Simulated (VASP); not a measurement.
Here is the system:

```xyz
2
Lattice="1.7767 -3.0773 0.0000 1.7767 3.0773 0.0000 0.0000 0.0000 5.5068" Properties=species:S:1:pos:R:3 pbc="T T T"
Dy     1.7767     1.0258     1.3767
Dy     1.7767    -1.0258     4.1301
```

All values below come from PBEsol GGA, VASP's PBE PAW potentials (set 64) (plane waves; VASP). Numerical set-up: 480 eV cut-off, 12×12×6 Γ-centred mesh, first-order Methfessel-Paxton smearing of 0.10 eV, potentials Dy_3.

The 4f electrons are frozen in the core of the lanthanide potential, so 4f levels and their magnetism are missing. Energy and stress use the plane-wave basis of the starting cell.

Task: The ions, cell shape and volume at an external pressure of 30.0 GPa are relaxed. Which structure does the run end with?

Result: 
```xyz
2
Lattice="1.5289 -2.6482 0.0000 1.5289 2.6482 0.0000 0.0000 0.0000 5.0330" Properties=species:S:1:pos:R:3 pbc="T T T"
Dy     1.5289     0.8827     1.2582
Dy     1.5289    -0.8827     3.7747
```
Space group P6_3/mmc (194), at a tolerance of 0.03 Å.

Task: How do energy and volume change from the first to the last step?

Result: The energy (σ→0) changes by +693.4 meV/atom and the volume by -32.3 %, in 12 ionic steps.

```
step  E(σ→0) (eV)  max force (eV/Å)  pressure (GPa)  volume (Å³)
----  -----------  ----------------  --------------  -----------
1         -9.9292             0.000           -0.06        60.21
2          1.3143             0.000          219.14        23.18
3         -8.8658             0.000           24.86        42.80
4         -8.6801             0.000           28.04        41.67
5         -8.5634             0.000           29.96        41.03
6         -8.4997             0.000           31.00        40.69
7         -8.4976             0.000           30.93        40.58
8         -8.4541             0.000           31.41        40.32
9         -8.4847             0.000           31.00        40.45
10        -8.4796             0.000           31.07        40.43
11        -8.6414             0.000           28.37        41.30
12        -8.5424             0.000           30.00        40.76
```

The system is elemental Dy, held in the hcp structure. Real Dy changes to other close-packed stackings well below 30 GPa, so hcp is hypothetical at this pressure. This run relaxes it under an external pressure of 30 GPa. Symmetry was kept, so distortions that lower it aren't found.
